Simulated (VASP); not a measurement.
All values below come from PBE GGA, VASP's PBE PAW potentials (set 64) (plane waves; VASP).

VASP input:

### POSCAR
```
CdI2 monolayer
1
    4.3381163355     0.0000000000     0.0000000000
   -2.1690581678     3.7569192585     0.0000000000
    0.0000000000     0.0000000000    21.4595974285
I Cd
2 1
Direct
  0.6666670000   0.3333330000   0.4120250000
  0.3333330000   0.6666670000   0.5879750000
  0.0000000000   0.0000000000   0.5000000000
```

KPOINTS:
```
kpoints
0
G
  12 12 1
0 0 0
```

### INCAR
```
# general
SYSTEM   =  CdI2 monolayer
PREC     =  Normal
ENCUT    =  400
LREAL    =  .FALSE.
LASPH    =  .TRUE.

# electronic loop
EDIFF    =  1E-5
NELM     =  100
NELMIN   =  4
ALGO     =  Normal
LMAXMIX  =  4

# smearing
ISMEAR   =  0
SIGMA    =  0.05

# functional
GGA      =  PE

# ions
IBRION   =  2
NSW      =  50
ISIF     =  4
EDIFFG   =  -0.03

# output
LWAVE    =  .TRUE.
LCHARG   =  .FALSE.
```

POTCAR, in this order: I Cd (PBE.64 set). Program: vasp_std.

### Question
Estimate the energy per atom (σ→0).

### Answer

```
Item                            Value
---------------------  --------------
energy per atom (σ→0)  -1847 meV/atom
```

**OSZICAR**
```
...
DAV:   6    -0.553962581364E+01    0.37371E-04   -0.54249E-05   839   0.340E-02    0.966E-03
DAV:   7    -0.553964749640E+01   -0.21683E-04   -0.60199E-06   542   0.123E-02    0.100E-02
DAV:   8    -0.553972782987E+01   -0.80333E-04   -0.24515E-05   569   0.188E-02    0.372E-03
DAV:   9    -0.553979877426E+01   -0.70944E-04   -0.99619E-06   684   0.117E-02    0.403E-03
DAV:  10    -0.553982826169E+01   -0.29487E-04   -0.87179E-07   706   0.394E-03    0.250E-03
DAV:  11    -0.553985357709E+01   -0.25315E-04   -0.81896E-07   674   0.299E-03    0.989E-04
DAV:  12    -0.553986140168E+01   -0.78246E-05   -0.18715E-07   734   0.175E-03
   9 F= -.55398614E+01 E0= -.55398614E+01  d E =-.165319E-02
```

The cell is a sheet with vacuum, built from CdI2 (1T layered).
